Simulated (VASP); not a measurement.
Here is the system:

```
CELL_PARAMETERS angstrom
     11.56740     0.00000     0.00000
      0.00000    11.56740     0.00000
      0.00000     0.00000    11.56740
ATOMIC_POSITIONS crystal
  Ge 0.50000 0.00000 0.00000
  Ge 0.62500 0.12500 0.12500
  Ge 0.75000 0.25000 0.00000
  Ge 0.87500 0.37500 0.12500
  Ge 0.75000 0.00000 0.25000
  Ge 0.87500 0.12500 0.37500
  Ge 0.00000 0.00000 0.00000
  Ge 0.12500 0.12500 0.12500
  Ge 0.25000 0.25000 0.00000
  Ge 0.37500 0.37500 0.12500
  Ge 0.50000 0.50000 0.00000
  Ge 0.62500 0.62500 0.12500
  Ge 0.75000 0.75000 0.00000
  Ge 0.87500 0.87500 0.12500
  Ge 0.25000 0.00000 0.25000
  Ge 0.37500 0.12500 0.37500
  Ge 0.50368 0.24901 0.24819
  Ge 0.75103 0.49972 0.24784
  Ge 0.87500 0.62500 0.37500
  Ge 0.50000 0.00000 0.50000
  Ge 0.62500 0.12500 0.62500
  Ge 0.75036 0.25405 0.50074
  Ge 0.87500 0.37500 0.62500
  Ge 0.75000 0.00000 0.75000
  Ge 0.87500 0.12500 0.87500
  Ge 0.00000 0.50000 0.00000
  Ge 0.12500 0.62500 0.12500
  Ge 0.25000 0.75000 0.00000
  Ge 0.37500 0.87500 0.12500
  Ge 0.00000 0.25000 0.25000
  Ge 0.12500 0.37500 0.37500
  Ge 0.25000 0.50000 0.25000
  Ge 0.37500 0.62500 0.37500
  Ge 0.50000 0.75000 0.25000
  Ge 0.62500 0.87500 0.37500
  Ge 0.00000 0.00000 0.50000
  Ge 0.12500 0.12500 0.62500
  Ge 0.25000 0.25000 0.50000
  Ge 0.37500 0.37500 0.62500
  Ge 0.62500 0.62500 0.62500
  Ge 0.75000 0.75000 0.50000
  Ge 0.87500 0.87500 0.62500
  Ge 0.25000 0.00000 0.75000
  Ge 0.37500 0.12500 0.87500
  Ge 0.50000 0.25000 0.75000
  Ge 0.62500 0.37500 0.87500
  Ge 0.75000 0.50000 0.75000
  Ge 0.87500 0.62500 0.87500
  Ge 0.00000 0.75000 0.25000
  Ge 0.12500 0.87500 0.37500
  Ge 0.00000 0.50000 0.50000
  Ge 0.12500 0.62500 0.62500
  Ge 0.25000 0.75000 0.50000
  Ge 0.37500 0.87500 0.62500
  Ge 0.00000 0.25000 0.75000
  Ge 0.12500 0.37500 0.87500
  Ge 0.25000 0.50000 0.75000
  Ge 0.37500 0.62500 0.87500
  Ge 0.50000 0.75000 0.75000
  Ge 0.62500 0.87500 0.87500
  Ge 0.00000 0.75000 0.75000
  Ge 0.12500 0.87500 0.87500
  Sn 0.50290 0.49713 0.50357
```
Cell charge -2.

Level of theory: PBE GGA, VASP's PBE PAW potentials (set 64) (plane waves; VASP). Numerical set-up: PREC = Normal, LREAL = Auto, ISYM = 0, NELECT = 254.0, EDIFF = 1E-5, 400 eV cut-off, 1×1×1 Γ-centred mesh, Gaussian smearing of 0.050 eV, potentials Ge Sn. Starting moments (MAGMOM): 63*0.0317. The cell's moment is fixed (NUPDOWN = 2).

The cell is charged, with a uniform compensating background. The supercell is sampled at Γ alone, which is coarse: total energies, pressure and levels can be off, energies of defects by several tenths of an eV.

### Question
The ions are relaxed. Which structure does the run end with?

### Answer

```
CELL_PARAMETERS angstrom
     11.56740     0.00000     0.00000
      0.00000    11.56740     0.00000
      0.00000     0.00000    11.56740
ATOMIC_POSITIONS crystal
  Ge 0.49911 0.00117 0.00123
  Ge 0.62315 0.13035 0.13039
  Ge 0.74812 0.25194 0.00253
  Ge 0.86975 0.37700 0.13032
  Ge 0.74806 0.00256 0.25213
  Ge 0.86962 0.13046 0.37715
  Ge 0.00022 0.99996 0.99990
  Ge 0.12194 0.12650 0.12643
  Ge 0.24992 0.24781 0.00077
  Ge 0.37541 0.37593 0.12560
  Ge 0.50072 0.49945 0.00008
  Ge 0.62423 0.62471 0.12561
  Ge 0.75244 0.75017 0.00077
  Ge 0.87370 0.87825 0.12636
  Ge 0.24990 0.00074 0.24771
  Ge 0.37547 0.12564 0.37577
  Ge 0.50214 0.25992 0.25970
  Ge 0.74017 0.49794 0.25967
  Ge 0.87446 0.62461 0.37571
  Ge 0.50069 0.00024 0.49944
  Ge 0.62422 0.12565 0.62477
  Ge 0.74032 0.26000 0.49826
  Ge 0.87456 0.37601 0.62485
  Ge 0.75238 0.00070 0.75016
  Ge 0.87367 0.12638 0.87811
  Ge 0.99893 0.50103 0.00126
  Ge 0.12464 0.62656 0.12418
  Ge 0.25051 0.74951 0.99775
  Ge 0.37355 0.87542 0.12413
  Ge 0.99743 0.25207 0.25214
  Ge 0.12471 0.37572 0.37572
  Ge 0.24824 0.49966 0.24769
  Ge 0.37580 0.62429 0.36772
  Ge 0.50049 0.75182 0.24772
  Ge 0.62435 0.87539 0.37578
  Ge 0.99888 0.00118 0.50110
  Ge 0.12467 0.12418 0.62661
  Ge 0.24828 0.24762 0.49957
  Ge 0.37564 0.36760 0.62437
  Ge 0.63259 0.62437 0.62438
  Ge 0.75251 0.75175 0.49948
  Ge 0.87590 0.87536 0.62654
  Ge 0.25045 0.99775 0.74976
  Ge 0.37356 0.12413 0.87562
  Ge 0.50038 0.24766 0.75187
  Ge 0.62440 0.37570 0.87539
  Ge 0.75250 0.49970 0.75199
  Ge 0.87609 0.62657 0.87566
  Ge 0.99933 0.75023 0.24769
  Ge 0.12500 0.87507 0.37486
  Ge 0.99993 0.49950 0.49942
  Ge 0.12545 0.62389 0.62383
  Ge 0.25284 0.74742 0.50018
  Ge 0.37634 0.87474 0.62389
  Ge 0.99940 0.24770 0.75026
  Ge 0.12505 0.37488 0.87502
  Ge 0.25267 0.50029 0.74736
  Ge 0.37633 0.62388 0.87456
  Ge 0.50000 0.74743 0.74734
  Ge 0.62532 0.87501 0.87506
  Ge 0.00230 0.74965 0.74969
  Ge 0.12476 0.87529 0.87541
  Sn 0.52934 0.47075 0.47091
```
Cell charge -2. The cell ends with 2.00 μB, on the first 30 sites 0.01 0.02 0.02 0.02 0.02 0.02 0.00 0.02 0.02 0.02 0.00 0.02 0.02 0.02 0.02 0.02 0.02 0.03 0.02 0.00 0.02 0.03 0.02 0.02 0.02 0.01 0.02 0.02 0.02 0.02 μB.

### Question
How much energy does the relaxation gain?

### Answer
The energy (σ→0) changes by -9.2 meV/atom, in 20 ionic steps.

The cell is a supercell with a defect, built from Ge (diamond): Sn_Ge-vac_Ge, charge -2.
